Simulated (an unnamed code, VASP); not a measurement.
**Cu in two plane-wave programs**

Aim: how closely do two programs agree when they are given the same cell, functional and k mesh? Of the first pair: The structure shown is the start of the unnamed-code relaxation below; VASP solves that cell, so the two are compared at the walk's first step.

Method: plane waves, with VASP 6.6.1 beside it; PBEsol, in the unnamed code.

### 1. The starting structure

The cell holds 7 atoms: 7 Cu. Its edges and angles: a = 2.556 Å, b = 2.556 Å, c = 26.523 Å, α = 90.0°, β = 90.0°, γ = 60.0°. It derives from Cu. As first built, before any earlier steps moved the atoms or strained the cell (in the runner's words): stoichiometric True; symmetric True; series ['metal Cu111', 7, 'layers']. Vacuum lies along c.

### 2. The unnamed code: relaxation, PBEsol

The unnamed code runs on its PAW soft_1 files.

The two programs are compared at the cell with which this relaxation starts, whose forces are those of its first step.

Contents of input.yaml:

```yaml
crystal:
  lattice:
    - [2.556191014, 0.0, 0.0]
    - [1.278095507, 2.213726355, 0.0]
    - [0.0, 0.0, 26.5227273387]
  atoms:
    - { symbol: Cu, position: [0.0, 0.0, 0.736075408] }
    - { symbol: Cu, position: [0.666666667, 0.666666667, 0.657383605] }
    - { symbol: Cu, position: [0.333333333, 0.333333333, 0.578691803] }
    - { symbol: Cu, position: [0.0, 0.0, 0.5] }
    - { symbol: Cu, position: [0.666666667, 0.666666667, 0.421308197] }
    - { symbol: Cu, position: [0.333333333, 0.333333333, 0.342616395] }
    - { symbol: Cu, position: [0.0, 0.0, 0.263924592] }
kpoints:
  mp_grid: { grid: [12, 12, 1] }
scf:
  occupations: { method: fermi_dirac, width: 0.05 }
  n_extra_bands: 8
hamiltonian:
  xc: pbesol
  pseudopotentials: { kind: paw, paw: { folder: soft_1 }, xc_functional: pbe }
output:
  forces: true
  write_potential: true
  volumetric_format: []
relax:
  f_tol: 0.03
  max_steps: 45
  constraints: [{ sites: [2, 3, 4] }]
```

The run is started by

```bash
dft run input.yaml --threads 4 --pin off --max-ram 11264MiB --backend cpu --events-out ev --progress --plain --runs-dir out
```

Numbers of over 12 decimals in the logs are rounded to 6 here.

What it wrote:

```text
scf.n_extra_bands = 8 over 67 filled bands (N_el = 133.0): the run solves 75 bands
Engine: dft, x86_64-unknown-linux-gnu
Pseudopotentials: kind: paw
Pseudopotential: Cu, paw, valence charge 19, recommended cutoff 420 eV (normal), soft_1/Cu.paw
Functional definition: PBEsol
  exchange = pbesol_x
  correlation = pbesol_c
Crystal: 7 atoms, lattice volume = 150.084 Å³
Basis set: ecut = 420 eV, 2975 PW (Γ), exchange–correlation on 36×36×360 points (8 copies of the dense FFT grid, shifted against one another)
Bands: 75, of which v1, the nominal top of the filled ones, is band 67 counted from 1 (66 counted from 0)
Symmetry: 12 space group operations
Space group: P-3m1 (ITA 164), of the structure as read, at distance tolerance 5.3e-5 Å
k-points: 19 of 144
Non-local potential: Cu, projectors of the file, l = 0: 3, l = 1: 2, l = 2: 3, l = 3: 1
PAW form: soft (Blöchl's): semilocal exchange-correlation on the pseudo side does not see the compensation charge
PAW frozen core: Cu, regenerated for the run's functional, and the local potential with it (the file was generated under x = pbe(κ = 0.804, μ = 0.219515), c = pbe(β = 0.066725))
PAW one-centre angular grid: Cu, 590 points (default); XC on 64 Gauss nodes
Initial density: superposition of atomic densities (neutral atoms: chi_scale 0, normalization atom)
Initial wavefunctions: pseudopotential atomic-orbital guess
Functional: x = pbesol(κ = 0.804, μ = 0.123457), c = pbesol(β = 0.046)
SCF iter   1: F=—  HF=-46127.421454 eV  |F-HF|=—  |Δ(HF+E_count)|=         —  Δρ=2.13e-1  dr2=4.07e1  ethr=3.10e-3  ⟨swp⟩=6.4  Hψ=5403  notcnv=0  defer=3
preconditioner: auto → LDOS  [metal: Δε(μ)=0.069 eV  Ē_g=6.368 eV  σ=0.050 eV  W_gap=0.32  n_scr=22 (ndim 8)  ℏωp=26.6 eV  f_vac=0.426  D(μ)=3.22/eV (n_scr^D=16)  β→1.0]
SCF iter   2: F=—  HF=-46175.138392 eV  |F-HF|=—  |Δ(HF+E_count)|=    4.77e1  Δρ=4.40e-1  dr2=1.54e2  ethr=3.10e-3  ⟨swp⟩=4.0  Hψ=4976  notcnv=0  defer=25  recentre
SCF iter   3: F=—  HF=-46120.623562 eV  |F-HF|=—  |Δ(HF+E_count)|=    5.45e1  Δρ=4.49e-2  dr2=2.07e0  ethr=3.10e-3  ⟨swp⟩=4.0  Hψ=4093  notcnv=0  defer=34
SCF iter   4: F=—  HF=-46120.250632 eV  |F-HF|=—  |Δ(HF+E_count)|=   3.73e-1  Δρ=1.86e-2  dr2=2.91e-1  ethr=1.55e-3  ⟨swp⟩=2.1  Hψ=2531  notcnv=0  defer=28
SCF iter   5: F=—  HF=-46120.201682 eV  |F-HF|=—  |Δ(HF+E_count)|=   4.90e-2  Δρ=4.44e-3  dr2=2.65e-2  ethr=2.19e-4  ⟨swp⟩=2.2  Hψ=2403  notcnv=0  defer=28
SCF iter   6: F=—  HF=-46120.204112 eV  |F-HF|=—  |Δ(HF+E_count)|=   2.43e-3  Δρ=2.67e-3  dr2=7.18e-3  ethr=1.99e-5  ⟨swp⟩=2.1  Hψ=2327  notcnv=0  defer=28
SCF iter   7: F=—  HF=-46120.203376 eV  |F-HF|=—  |Δ(HF+E_count)|=   7.36e-4  Δρ=9.17e-4  dr2=1.11e-3  ethr=5.40e-6  ⟨swp⟩=2.0  Hψ=2154  notcnv=0  defer=28
SCF iter   8: F=—  HF=-46120.203315 eV  |F-HF|=—  |Δ(HF+E_count)|=   6.12e-5  Δρ=3.23e-4  dr2=1.90e-4  ethr=8.35e-7  ⟨swp⟩=2.3  Hψ=2174  notcnv=0  defer=28
SCF iter   9: F=—  HF=-46120.203324 eV  |F-HF|=—  |Δ(HF+E_count)|=   8.86e-6  Δρ=1.58e-4  dr2=7.98e-5  ethr=1.43e-7  ⟨swp⟩=2.0  Hψ=1976  notcnv=0  defer=28
SCF iter  10: F=—  HF=-46120.203328 eV  |F-HF|=—  |Δ(HF+E_count)|=   3.75e-6  Δρ=1.16e-4  dr2=2.73e-5  ethr=6.00e-8  ⟨swp⟩=1.5  Hψ=1515  notcnv=0  defer=28
SCF iter  11: F=-46120.203334 eV  HF=-46120.203334 eV  |F-HF|=4.14e-7  |Δ(HF+E_count)|=   6.57e-6  Δρ=3.38e-5  dr2=1.10e-6  ethr=1.69e-8  ⟨swp⟩=11.5  Hψ=13042  notcnv=0
SCF 1 converged in 11 iterations: F = -46120.203334 eV  dr2 = 1.10e-6
  greatest PAW one-centre occupation: 1.000 electrons in one spin orbital (limit 2), on the Cu atom at site 6 (counted from 0), in its partial waves of l = 0
relax step   1: F+E_penalty+E_count = -46120.20333366 eV  Δ(F+E_penalty+E_count) = +0.000e0 eV  max|allowed force component| = 2.886e-1 eV/Å  Δτ_max = 0.0000 Å  (11 SCF iters, dr2 threshold 2.25e-5 eV, accepted)
[...]
relax step   3: F+E_penalty+E_count = -46120.24707064 eV  Δ(F+E_penalty+E_count) = -1.589e-2 eV  max|allowed force component| = 2.650e-2 eV/Å  Δτ_max = 0.0960 Å  (9 SCF iters, dr2 threshold 2.19e-6 eV, accepted)
[...]
relax step   4: F+E_penalty+E_count = -46120.24707136 eV  Δ(F+E_penalty+E_count) = -7.192e-7 eV  max|allowed force component| = 2.644e-2 eV/Å  Δτ_max = 0.0000 Å  (4 SCF iters, accepted)
NSCF: frozen V_eff on 19 k-points
the band table was solved once a step of the walk had ended and its energy, with any forces and stress, was formed, with the checks that follow a solve (6143 applications of the Hamiltonian). They found nothing against the state; the energy, forces and stress were not computed again (output.eigenvalues in the input reference)
WARN: The output density's exchange-correlation potential varies sharply where the density is thin. Do not read a vacuum level from v_tot or v_xc, or from such a field of the output density. On a cell that repeats whose density bears no net charge and no dipole along the vacuum's axis use v_es (v_loc + v_h of the components); under efield.dipole_correction with no amplitude use v_es + v_field, which holds any externa [...]
SCF converged after 4 iterations
Free energy (F): -46120.247071 eV
Harris-Foulkes:  -46120.247071 eV  (|F-HF|=6.74e-9)
Internal energy: -46120.224183 eV  (E = F + TS)
E sigma→0 (E₀):  -46120.235627 eV
Entropy (-TS):   -0.022888 eV (-3.270 meV/atom)
Fermi energy:    6.693298 eV
--- Per-component energies (eV) ---
  E_band       = -3829.451539
  E_kinetic    = 1835.144939
  E_local      = -301682.704798  (includes V_loc(G=0)·N_el)
  E_nonlocal   = 6241.219868
  E_hartree    = 147789.611025
  E_xc         = -479.471081
  E_vxc        = -621.377393  (∫ρ·V_xc dr)
  E_paw        = -12452.056698  (= ΣΔE_a)
  E_vpaw       = -5180.962367  (= ΣTr[D̂ρ^β])
  E_aug_tail   = 0.006565  (compensation charges beyond the density's cutoff)
  E_ewald      = 112626.582578
  E_core_change = 1.443419  (= ΣΔE_core)
  E_smearing   = -0.022888  (= −TS)
  E_closure    = 0.000000  (closes the sum)
  Σ components = -46120.247071   (vs F -46120.247071, Δ=0.00e0)
--- Forces (eV/Å), atoms counted from 1 ---
  atom   1  Cu     0.00000000    -0.00000000     0.02643706
  atom   2  Cu    -0.00000000     0.00000000    -0.00423842
  atom   3  Cu    -0.00000000    -0.00000000    -0.26939024
  atom   4  Cu     0.00000000     0.00000000     0.00000000
  atom   5  Cu     0.00000000     0.00000000     0.26939024
  atom   6  Cu    -0.00000000    -0.00000000     0.00423842
  atom   7  Cu    -0.00000000     0.00000000    -0.02643706
  max |Σ_I F_I| component: 4.51e-17 eV/Å
--- Band table (eV; the first three rows and the last of 19) ---
  k-point 0: bands = [... 63 lower, 4.9517, 4.9517, 5.1476, 5.1476, 5.1975, 5.1975, 6.0520, 6.4221, ... 4 higher]
  k-point 1: bands = [... 63 lower, 4.8787, 4.9555, 5.0600, 5.1517, 5.2032, 5.5031, 6.5532, 7.0247, ... 4 higher]
  k-point 2: bands = [... 63 lower, 4.9490, 4.9627, 5.1618, 5.2179, 5.4412, 6.2352, 7.4823, 8.2183, ... 4 higher]
  k-point 18: bands = [... 63 lower, 9.9664, 10.0272, 10.0272, 10.1148, 10.3606, 10.3606, 11.0358, 11.0358, ... 4 higher]
--- Relaxed structure (4 steps of the walk, 4 accepted, 0 SCFs on fresh bases) ---
  F+E_penalty+E_count = -46120.24707136 eV   max|allowed force component| = 2.644e-2 eV/Å
  atoms:
    - { symbol: Cu, position: [-2.244226295794965e-18, 0, 0.730231] }
    - { symbol: Cu, position: [0.666667, 0.666667, 0.654616] }
    - { symbol: Cu, position: [0.333333, 0.333333, 0.578691803] }
    - { symbol: Cu, position: [0.0, 0.0, 0.5] }
    - { symbol: Cu, position: [0.666667, 0.666667, 0.421308] }
    - { symbol: Cu, position: [0.333333, 0.333333, 0.345384] }
    - { symbol: Cu, position: [2.244226295795113e-18, 0, 0.269769] }
```

Run time: 9.6 s. Hardware: 4 threads of Intel Xeon Platinum 8375C at 2.90GHz (Ice Lake), shared host; peak memory 0.7 GiB.

Reading the cycles: dr2 is the Hartree energy of the density residual (eV), the measure of convergence; HF is the Harris–Foulkes estimate of the energy, which meets the free energy F at convergence.

### 3. VASP: single point, PBEsol, start cell, pair 1

The same cell, functional, mesh and smearing now go to VASP, with its own data sets.

Lines of VASP's logs that name or quote its potential files are left out.

Contents of INCAR:

```
SYSTEM = Cu
PREC = Accurate
ENCUT = 520
EDIFF = 1E-06
NELM = 120
ISMEAR = -1
SIGMA = 0.05
LREAL = .FALSE.
ALGO = Normal
GGA = PS
NBANDS = 47
LASPH = .TRUE.
LORBIT = 11
LWAVE = .FALSE.
LCHARG = .FALSE.
ISIF = 2
GGA_COMPAT = .FALSE.
KPAR = 2
```

Contents of POSCAR:

```
Cu
1.0
    2.5561910140      0.0000000000      0.0000000000
    1.2780955070      2.2137263550      0.0000000000
    0.0000000000      0.0000000000     26.5227273387
Cu
7
Direct
    0.0000000000      0.0000000000      0.7360754013
    0.6666666667      0.6666666667      0.6573836072
    0.3333333333      0.3333333333      0.5786918130
    0.0000000000      0.0000000000      0.5000000000
    0.6666666667      0.6666666667      0.4213081870
    0.3333333333      0.3333333333      0.3426163928
    0.0000000000      0.0000000000      0.2639245987
```

Contents of KPOINTS:

```
Automatic mesh
0
Gamma
12 12 1
0 0 0
```

The projector-augmented-wave data sets are Cu (PBE family, release 64).

The run is started by

```bash
mpirun -np 2 vasp_std
```

What it wrote:

```text
[banner, memory and clock lines left out]
running    2 mpi-ranks, on    1 nodes
 distrk:  each k-point on    1 cores,    2 groups
 distr:  one band on    1 cores,    1 groups

 POSCAR found type information on POSCAR Cu
 POSCAR found :  1 types and       7 ions
|                                                                             |
|               ----> ADVICE to this user running VASP <----                  |
|                                                                             |
|     You enforced a specific xc type in the INCAR file but a different       |
|     [... a line on the potential file left out ...]
|     I HOPE YOU KNOW WHAT YOU ARE DOING!                                     |
|                                                                             |

 LDA part: xc-table for (Slater+PW92), standard interpolation
 POSCAR, INCAR and KPOINTS ok, starting setup
 FFT: planning ... GRIDC
 FFT: planning ... GRID_SOFT
 FFT: planning ... GRID
 WAVECAR not read
 entering main loop
       N       E                     dE             d eps       ncg     rms          rms(c)
DAV:   1     0.693826314880E+03    0.69383E+03   -0.34112E+04  1794   0.241E+03
DAV:   2     0.498860816854E+02   -0.64394E+03   -0.62587E+03  1786   0.454E+02
DAV:   3    -0.331690099298E+02   -0.83055E+02   -0.76737E+02  1863   0.214E+02
DAV:   4    -0.360812605872E+02   -0.29123E+01   -0.28893E+01  2019   0.543E+01
DAV:   5    -0.361501871834E+02   -0.68927E-01   -0.68903E-01  2078   0.673E+00    0.218E+01
DAV:   6    -0.323284837117E+02    0.38217E+01   -0.84295E+01  1961   0.143E+02    0.121E+01
DAV:   7    -0.289926398153E+02    0.33358E+01   -0.15904E+01  2048   0.657E+01    0.209E+00
DAV:   8    -0.290455646099E+02   -0.52925E-01   -0.27164E+00  2241   0.519E+01    0.195E+00
DAV:   9    -0.289872366980E+02    0.58328E-01   -0.48085E-01  2386   0.152E+01    0.136E+00
DAV:  10    -0.289511241425E+02    0.36113E-01   -0.11876E-01  3435   0.915E+00    0.403E-01
DAV:  11    -0.289518632682E+02   -0.73913E-03   -0.45595E-02  2371   0.395E+00    0.155E-01
DAV:  12    -0.289521056853E+02   -0.24242E-03   -0.84993E-03  2009   0.196E+00    0.820E-02
DAV:  13    -0.289517999685E+02    0.30572E-03   -0.12038E-03  2171   0.812E-01    0.675E-02
DAV:  14    -0.289517104500E+02    0.89519E-04   -0.11373E-03  2095   0.117E+00    0.769E-02
[...]
DAV:  18    -0.289515311164E+02   -0.31963E-04   -0.70763E-05  2164   0.191E-01    0.154E-02
DAV:  19    -0.289515569538E+02   -0.25837E-04   -0.20015E-05  2052   0.883E-02    0.595E-03
DAV:  20    -0.289516075101E+02   -0.50556E-04   -0.93929E-06  1901   0.571E-02    0.388E-03
DAV:  21    -0.289516341538E+02   -0.26644E-04   -0.62158E-06  1921   0.446E-02    0.546E-03
DAV:  22    -0.289516472095E+02   -0.13056E-04   -0.19644E-06  1104   0.454E-02    0.206E-03
DAV:  23    -0.289516538957E+02   -0.66862E-05   -0.10816E-06  1078   0.148E-02    0.112E-03
DAV:  24    -0.289516568794E+02   -0.29836E-05   -0.32650E-07  1075   0.100E-02    0.278E-04
DAV:  25    -0.289516572950E+02   -0.41566E-06   -0.94825E-08  1054   0.348E-03
   1 F= -.28951657E+02 E0= -.28939241E+02  d E =-.248336E-01
```

Parts of OUTCAR (step 3):

```text
ion  position               nearest neighbor table
   1  0.000  0.000  0.736-   2 2.56   2 2.56   2 2.56
   2  0.667  0.667  0.657-   1 2.56   1 2.56   1 2.56   3 2.56   3 2.56   3 2.56
   3  0.333  0.333  0.579-   2 2.56   2 2.56   2 2.56   4 2.56   4 2.56   4 2.56
   4  0.000  0.000  0.500-   3 2.56   5 2.56   5 2.56   3 2.56   5 2.56   3 2.56
   5  0.667  0.667  0.421-   6 2.56   6 2.56   6 2.56   4 2.56   4 2.56   4 2.56
   6  0.333  0.333  0.343-   7 2.56   7 2.56   7 2.56   5 2.56   5 2.56   5 2.56
   7  0.000  0.000  0.264-   6 2.56   6 2.56   6 2.56

  LATTYP: Found a hexagonal cell.
 ALAT       =     2.5561910140
 C/A-ratio  =    10.3758784824

 Subroutine GETGRP returns: Found 12 space group operations
 (whereof 12 operations were pure point group operations)

The static configuration has the point symmetry D_3d.

 Found     19 irreducible k-points:

   k-points           NKPTS =     19   k-points in BZ     NKDIM =     19   number of bands    NBANDS=     47

   dimension x,y,z NGX =    20 NGY =   20 NGZ =  200
   dimension x,y,z NGXF=    40 NGYF=   40 NGZF=  400

   ENCUT  =  520.0 eV  38.22 Ry    6.18 a.u.   4.75  4.75 49.31*2*pi/ulx,y,z

   NELECT =      77.0000    total number of electrons

 k-points in reciprocal lattice and weights: Automatic mesh
   0.00000000  0.00000000  0.00000000       0.007
   0.08333333  0.00000000  0.00000000       0.042
   0.16666667 -0.00000000  0.00000000       0.042
   0.25000000 -0.00000000  0.00000000       0.042
   0.33333333 -0.00000000  0.00000000       0.042
   0.41666667  0.00000000  0.00000000       0.042
   0.50000000 -0.00000000  0.00000000       0.021
   0.16666667  0.08333333  0.00000000       0.042
   0.25000000  0.08333333  0.00000000       0.083
[...]
-0.41666667  0.25000000  0.00000000       0.083
  -0.33333333  0.33333333  0.00000000       0.014

 average (electrostatic) potential at core
       1 -68.8078       2 -69.0497       3 -69.0185       4 -69.0509       5 -69.0185
       6 -69.0497       7 -68.8078

 E-fermi :   1.8662

 k-point     1 :       0.0000    0.0000    0.0000
  band No.  band energies     occupation
    ...
     39       0.2756      2.00000
     40       0.3222      2.00000
     41       0.3222      2.00000
     42       1.1546      2.00000
     43       1.5114      1.99834
     44       6.1045      0.00000
     45       6.6288      0.00000
     46       6.8877      0.00000
     47       8.2843      0.00000

 k-point     2 :       0.0833    0.0000    0.0000
  band No.  band energies     occupation
    ...
     38       0.2014      2.00000
     39       0.2773      2.00000
     40       0.3265      2.00000
     41       0.6503      2.00000
     42       1.6370      1.97978
     43       2.1012      0.01804
     44       6.2535      0.00000
     45       6.8256      0.00000
     46       7.0645      0.00000
     47       8.4893      0.00000

 k-point     3 :       0.1667   -0.0000    0.0000
  band No.  band energies     occupation
    ...
     37       0.1363      2.00000
     38       0.2810      2.00000
     39       0.3377      2.00000
     40       0.5683      2.00000
     41       1.3405      1.99995
     42       2.5390      0.00000
     43       3.2774      0.00000
     44       6.6918      0.00000
     45       7.4164      0.00000
     46       7.6322      0.00000
    ...

  Total       -4.1554310     -4.1554310     -3.2021907      0.0000000      0.0000000     -0.0000000
  in kB      -44.3599693    -44.3599693    -34.1839591      0.0000000      0.0000000     -0.0000000
  external PRESSURE =     -40.9679659 kB  Pullay stress =       0.0000000 kB

  energy-cutoff  :      520.00
  volume of cell :      150.08
      direct lattice vectors                 reciprocal lattice vectors
     2.556191014  0.000000000  0.000000000     0.391207071 -0.225863508  0.000000000
     1.278095507  2.213726355  0.000000000     0.000000000  0.451727016  0.000000000
     0.000000000  0.000000000 26.522727339     0.000000000  0.000000000  0.037703513

 POSITION                                       TOTAL-FORCE (eV/Angst)
 -----------------------------------------------------------------------------------
      0.00000      0.00000     19.52273        -0.000000      0.000000     -0.263038
      2.55619      1.47582     17.43561        -0.000000      0.000000      0.002273
      1.27810      0.73791     15.34849        -0.000000      0.000000      0.026733
      0.00000      0.00000     13.26136        -0.000000      0.000000     -0.000000
      2.55619      1.47582     11.17424         0.000000     -0.000000     -0.026733
      1.27810      0.73791      9.08712         0.000000      0.000000     -0.002273
      0.00000      0.00000      7.00000        -0.000000      0.000000      0.263038
 -----------------------------------------------------------------------------------
    total drift:                               -0.000000     -0.000000      0.000000

  FREE ENERGIE OF THE ION-ELECTRON SYSTEM (eV)
  ---------------------------------------------------
  free  energy   TOTEN  =       -28.9516572950 eV

  energy  without entropy=      -28.9268237250  energy(sigma->0) =      -28.93924051

 total charge
# of ion       s       p       d       tot
------------------------------------------
    1        0.455   0.295   9.178   9.928
    2        0.446   0.378   9.175   9.999
    3        0.451   0.388   9.165  10.004
    4        0.450   0.385   9.166  10.002
    5        0.451   0.388   9.165  10.004
    6        0.446   0.378   9.175   9.999
    7        0.455   0.295   9.178   9.928
--------------------------------------------------
tot          3.155   2.505  64.203  69.863

[... 3 further parts left out ...]
```

This run has no spin polarisation. Its electron count is odd, so without a moment it is a metal by construction.

### 4. Comparison

Known differences besides the potentials themselves: the data sets hold 133 valence electrons in the unnamed code (on its PAW soft_1 files) and 77 in VASP; the cutoff is 420 eV in the unnamed code and 520 eV in VASP; the unnamed code makes its cores anew for this functional, VASP keeps those of its PBE data sets. Total energies have different zeros and are not compared.

Forces (eV/Å; atoms numbered as in POSCAR):

| atom | unnamed code x, y, z | VASP x, y, z |
| --- | --- | --- |
| Cu1 | 0.000, 0.000, -0.289 | 0.000, 0.000, -0.263 |
| Cu2 | 0.000, 0.000, 0.001 | 0.000, 0.000, 0.002 |
| Cu3 | 0.000, 0.000, 0.026 | 0.000, 0.000, 0.027 |
| Cu4 | 0.000, 0.000, 0.000 | 0.000, 0.000, 0.000 |
| Cu5 | 0.000, 0.000, -0.026 | 0.000, 0.000, -0.027 |
| Cu6 | 0.000, 0.000, -0.001 | 0.000, 0.000, -0.002 |
| Cu7 | 0.000, 0.000, 0.289 | 0.000, 0.000, 0.263 |

The forces differ by 7.9 meV/Å r.m.s., which is 9.7 % of the r.m.s. force of 0.082 eV/Å (both taken over all components). Where the cell holds vacuum, a pressure given here is an average over it and none of the material.

### 5. The unnamed code: relaxation, PBEsol

This run makes the geometry at which the two programs are then compared.

The structure compared here is the end of the unnamed-code relaxation.

This is the run of step 2 again, met here at its other cell.

(Part 1 of 2 ends here.)

[Lines on the potential files, build, host, timing and source positions are cut from VASP's logs without a mark.]

[Logs are printed without paths, hosts, clocks, repeated set-up lines and the standing remarks that a program may print on its own settings, such as how far it seeks lower states.]

[Hosts, paths, dates, database ids (printed as entryN), source tags and the programs' standing remarks are cut or masked in the printed files.]

[VASP runs that did not converge can be left out without a line of their own.]
